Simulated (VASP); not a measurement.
```
CELL_PARAMETERS angstrom
      4.01297     0.00000     0.00000
      0.00000     4.01297     0.00000
      0.00000     0.00000     4.11029
ATOMIC_POSITIONS crystal
  K  0.50000 0.50000 0.49995
  Nb 0.00000 0.00000 0.01492
  O  0.50000 0.00000 0.97414
  O  0.00000 0.50000 0.97414
  O  0.00000 0.00000 0.47165
```

Computed with AM05 GGA, VASP's PBE PAW potentials (set 64) (plane waves; VASP). Settings: 520 eV cut-off, 5×5×5 Γ-centred mesh, Gaussian smearing of 0.050 eV, potentials K_sv Nb_sv O.

Task: Which forces act on the atoms, in eV/Å?

Result: 
```tsv
atom	Fx	Fy	Fz
K1	0.000	0.000	0.000
Nb2	0.000	0.000	0.318
O3	0.000	0.000	0.108
O4	0.000	0.000	0.108
O5	0.000	0.000	-0.534
```

Task: Give the stress tensor in GPa (positive for a compressed cell).

Result: 
```
-5.10   0.00   0.00
 0.00  -5.10   0.00
 0.00   0.00  -4.62
```
The pressure is its mean diagonal, -4.94 GPa.

The structure comes from a computed database's KNbO3 entry (P4mm); how it stands against other phases isn't given here. The cell was not relaxed at this level. The run is one of a series of settings (GGA = AM against the base run), some of them coarse on purpose.
